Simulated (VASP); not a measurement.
Level of theory: PBE GGA with D3 dispersion (Becke-Johnson damping), VASP's PBE PAW potentials (set 64) (plane waves; VASP 6.6.1).

VASP ran on this input.

**POSCAR**
```
MoSe2 monolayer
1.0
  3.2789219591   0.0000000000   0.0000000000
 -1.6394609796   2.8396301308   0.0000000000
  0.0000000000   0.0000000000  19.0407357532
Mo Se
1 2
direct
  0.6666670000   0.3333330000   0.5000000000
  0.3333330000   0.6666670000   0.5862630000
  0.3333330000   0.6666670000   0.4137370000
```

**INCAR**
```
SYSTEM = MoSe2 monolayer
PREC = Normal
ENCUT = 400
EDIFF = 1E-5
NELM = 100
ALGO = Normal
LREAL = .FALSE.
LASPH = .TRUE.
ISMEAR = 0
SIGMA = 0.05
GGA = PE
IVDW = 12
LMAXMIX = 4
LWAVE = .TRUE.
LCHARG = .FALSE.
NELMIN = 4
IBRION = 2
ISIF = 4
NSW = 50
EDIFFG = -0.03
```

**KPOINTS**
```
K-points
0
gamma
  12 12 1
```

POTCAR, in this order: Mo_sv Se (PBE.64 set). Program: vasp_std.

Output

File OSZICAR:
```
       N       E                     dE             d eps       ncg     rms          rms(c)
DAV:   1     0.131124445206E+03    0.13112E+03   -0.12559E+04   926   0.994E+02
DAV:   2    -0.124553342440E+02   -0.14358E+03   -0.14227E+03   891   0.228E+02
DAV:   3    -0.208086795142E+02   -0.83533E+01   -0.83253E+01   855   0.514E+01
DAV:   4    -0.209121403935E+02   -0.10346E+00   -0.10318E+00   834   0.584E+00
DAV:   5    -0.209137417013E+02   -0.16013E-02   -0.15965E-02   825   0.704E-01    0.188E+01
DAV:   6    -0.202896290625E+02    0.62411E+00   -0.80140E+00   721   0.183E+01    0.543E+00
DAV:   7    -0.201480932937E+02    0.14154E+00   -0.52044E+00   695   0.130E+01    0.512E+00
DAV:   8    -0.199453938205E+02    0.20270E+00   -0.10205E+00   700   0.640E+00    0.102E+00
DAV:   9    -0.199438819905E+02    0.15118E-02   -0.49031E-02   793   0.137E+00    0.671E-01
DAV:  10    -0.199416336908E+02    0.22483E-02   -0.92359E-03   775   0.676E-01    0.146E-01
DAV:  11    -0.199411992999E+02    0.43439E-03   -0.56949E-04   852   0.150E-01    0.591E-02
DAV:  12    -0.199410551613E+02    0.14414E-03   -0.24346E-04   847   0.672E-02    0.285E-02
DAV:  13    -0.199410900146E+02   -0.34853E-04   -0.22764E-04   801   0.647E-02    0.181E-02
DAV:  14    -0.199412950467E+02   -0.20503E-03   -0.54547E-05   758   0.442E-02    0.188E-02
DAV:  15    -0.199413463627E+02   -0.51316E-04   -0.10080E-05   570   0.182E-02    0.862E-03
DAV:  16    -0.199413912229E+02   -0.44860E-04   -0.68064E-06   606   0.101E-02    0.290E-03
DAV:  17    -0.199414113276E+02   -0.20105E-04   -0.34748E-06   578   0.586E-03    0.264E-03
DAV:  18    -0.199414282885E+02   -0.16961E-04   -0.54095E-07   389   0.245E-03    0.245E-03
DAV:  19    -0.199414477946E+02   -0.19506E-04   -0.15369E-06   478   0.437E-03    0.105E-03
DAV:  20    -0.199414539435E+02   -0.61489E-05   -0.39178E-07   403   0.175E-03
   1 F= -.20994974E+02 E0= -.20994974E+02  d E =-.209950E+02
       N       E                     dE             d eps       ncg     rms          rms(c)
DAV:   1    -0.200078793204E+02   -0.66432E-01   -0.28802E+00   646   0.140E+01    0.149E+00
DAV:   2    -0.199738996076E+02    0.33980E-01   -0.33898E-01   767   0.322E+00    0.832E-01
DAV:   3    -0.199631036909E+02    0.10796E-01   -0.10785E-01   672   0.205E+00    0.677E-01
DAV:   4    -0.199573057436E+02    0.57979E-02   -0.19349E-02   792   0.813E-01    0.355E-01
DAV:   5    -0.199562991842E+02    0.10066E-02   -0.35120E-03   815   0.354E-01    0.816E-02
DAV:   6    -0.199561411078E+02    0.15808E-03   -0.22946E-04   807   0.101E-01    0.403E-02
DAV:   7    -0.199560272610E+02    0.11385E-03   -0.19567E-04   769   0.559E-02    0.140E-02
DAV:   8    -0.199560522773E+02   -0.25016E-04   -0.50217E-05   766   0.336E-02    0.150E-02
DAV:   9    -0.199561230000E+02   -0.70723E-04   -0.22407E-05   583   0.218E-02    0.448E-03
DAV:  10    -0.199561702333E+02   -0.47233E-04   -0.42766E-06   541   0.888E-03    0.224E-03
DAV:  11    -0.199561982839E+02   -0.28051E-04   -0.24108E-06   569   0.580E-03    0.111E-03
DAV:  12    -0.199562064483E+02   -0.81644E-05   -0.11910E-06   498   0.317E-03
   2 F= -.21011044E+02 E0= -.21011044E+02  d E =-.160694E-01
       N       E                     dE             d eps       ncg     rms          rms(c)
DAV:   1    -0.199628366631E+02   -0.66384E-02   -0.22026E-01   646   0.386E+00    0.408E-01
DAV:   2    -0.199602493671E+02    0.25873E-02   -0.21675E-02   763   0.828E-01    0.210E-01
DAV:   3    -0.199595833824E+02    0.66598E-03   -0.72209E-03   664   0.542E-01    0.186E-01
DAV:   4    -0.199591005883E+02    0.48279E-03   -0.14171E-03   832   0.218E-01    0.940E-02
DAV:   5    -0.199590457960E+02    0.54792E-04   -0.22245E-04   821   0.900E-02    0.240E-02
DAV:   6    -0.199590742788E+02   -0.28483E-04   -0.19775E-05   494   0.300E-02    0.100E-02
DAV:   7    -0.199591270479E+02   -0.52769E-04   -0.17556E-05   568   0.186E-02    0.444E-03
DAV:   8    -0.199591673697E+02   -0.40322E-04   -0.51790E-06   533   0.973E-03    0.358E-03
DAV:   9    -0.199592147046E+02   -0.47335E-04   -0.89677E-06   613   0.921E-03    0.218E-03
DAV:  10    -0.199592291303E+02   -0.14426E-04   -0.22688E-06   536   0.455E-03    0.600E-04
DAV:  11    -0.199592337061E+02   -0.45758E-05   -0.69938E-07   434   0.247E-03
   3 F= -.21013732E+02 E0= -.21013732E+02  d E =-.187578E-01
       N       E                     dE             d eps       ncg     rms          rms(c)
DAV:   1    -0.199673583051E+02   -0.81292E-02   -0.19763E-01   646   0.348E+00    0.366E-01
DAV:   2    -0.199651047773E+02    0.22535E-02   -0.22984E-02   702   0.878E-01    0.241E-01
DAV:   3    -0.199643079737E+02    0.79680E-03   -0.43016E-03   662   0.417E-01    0.834E-02
DAV:   4    -0.199639765571E+02    0.33142E-03   -0.11652E-03   848   0.193E-01    0.392E-02
DAV:   5    -0.199639562500E+02    0.20307E-04   -0.74612E-05   772   0.490E-02    0.106E-02
DAV:   6    -0.199639666397E+02   -0.10390E-04   -0.12743E-05   457   0.186E-02    0.561E-03
DAV:   7    -0.199640080988E+02   -0.41459E-04   -0.89813E-06   523   0.118E-02    0.263E-03
DAV:   8    -0.199640538707E+02   -0.45772E-04   -0.75131E-06   594   0.101E-02    0.193E-03
DAV:   9    -0.199640821759E+02   -0.28305E-04   -0.59460E-06   588   0.694E-03    0.635E-04
DAV:  10    -0.199640871268E+02   -0.49509E-05   -0.62200E-07   427   0.260E-03
   4 F= -.21015342E+02 E0= -.21015342E+02  d E =-.161018E-02
       N       E                     dE             d eps       ncg     rms          rms(c)
DAV:   1    -0.200015884626E+02   -0.37506E-01   -0.16020E+00   646   0.990E+00    0.103E+00
DAV:   2    -0.199834211255E+02    0.18167E-01   -0.18463E-01   702   0.247E+00    0.678E-01
DAV:   3    -0.199771849339E+02    0.62362E-02   -0.34573E-02   662   0.118E+00    0.238E-01
DAV:   4    -0.199747576995E+02    0.24272E-02   -0.95979E-03   831   0.553E-01    0.109E-01
DAV:   5    -0.199746538719E+02    0.10383E-03   -0.58807E-04   745   0.138E-01    0.307E-02
DAV:   6    -0.199747028840E+02   -0.49012E-04   -0.10191E-04   800   0.522E-02    0.169E-02
DAV:   7    -0.199748983581E+02   -0.19547E-03   -0.69728E-05   665   0.346E-02    0.786E-03
DAV:   8    -0.199750598736E+02   -0.16152E-03   -0.36461E-05   693   0.249E-02    0.486E-03
DAV:   9    -0.199751852575E+02   -0.12538E-03   -0.39005E-05   687   0.190E-02    0.275E-03
DAV:  10    -0.199752124258E+02   -0.27168E-04   -0.63174E-06   598   0.882E-03    0.158E-03
DAV:  11    -0.199752222961E+02   -0.98702E-05   -0.27366E-06   562   0.482E-03
   5 F= -.21017303E+02 E0= -.21017303E+02  d E =-.357082E-02
```

### OUTCAR
```
------------------------ aborting loop because EDIFF is reached ----------------------------------------
 Edisp (eV)   -1.04208
  FORCE on cell =-STRESS in cart. coord.  units (eV):
  Direction    XX          YY          ZZ          XY          YZ          ZX
  --------------------------------------------------------------------------------------
  Total      -0.11690    -0.11690    -0.08836     0.00000     0.00000     0.00000
  in kB      -1.05640    -1.05640    -0.79856     0.00000     0.00000     0.00000
  external pressure =       -0.97 kB  Pullay stress =        0.00 kB
  volume of cell :      177.29
      direct lattice vectors                 reciprocal lattice vectors
     3.284605014 -0.000000000 -0.000000000     0.304450610  0.175774614 -0.000000000
    -1.642302507  2.844551833  0.000000000     0.000000000  0.351549228  0.000000000
     0.000000000 -0.000000000 18.974903617     0.000000000 -0.000000000  0.052701190
 POSITION                                       TOTAL-FORCE (eV/Angst)
 -----------------------------------------------------------------------------------
      1.64230      0.94818      9.48745         0.000000      0.000000     -0.000000
     -0.00000      1.89637     11.16328        -0.000000     -0.000000      0.012082
     -0.00000      1.89637      7.81162        -0.000000     -0.000000     -0.012082
 -----------------------------------------------------------------------------------
    total drift:                               -0.002021      0.001161      0.000000
  FREE ENERGIE OF THE ION-ELECTRON SYSTEM (eV)
  ---------------------------------------------------
  free  energy   TOTEN  =       -21.0173027806 eV

  energy  without entropy=      -21.0173027806  energy(sigma->0) =      -21.01730278

 reached required accuracy - stopping structural energy minimisation
```
(Selected blocks of OUTCAR.)

CONTCAR:
```
MoSe2 monolayer
   1.00000000000000
     3.2846050138273459   -0.0000000000022238   -0.0000000000000000
    -1.6423025069656856    2.8445518334297444    0.0000000000000000
     0.0000000000000000   -0.0000000000000000   18.9749036166747906
  Mo              Se
     1     2
Direct
     0.6666669999999968    0.3333330000000032    0.5000000000000000
     0.3333330000000032    0.6666669999999968    0.5883181176643674
     0.3333330000000032    0.6666669999999968    0.4116818823356326
```

The cell is a sheet with vacuum, built from MoSe2 (2H layered).
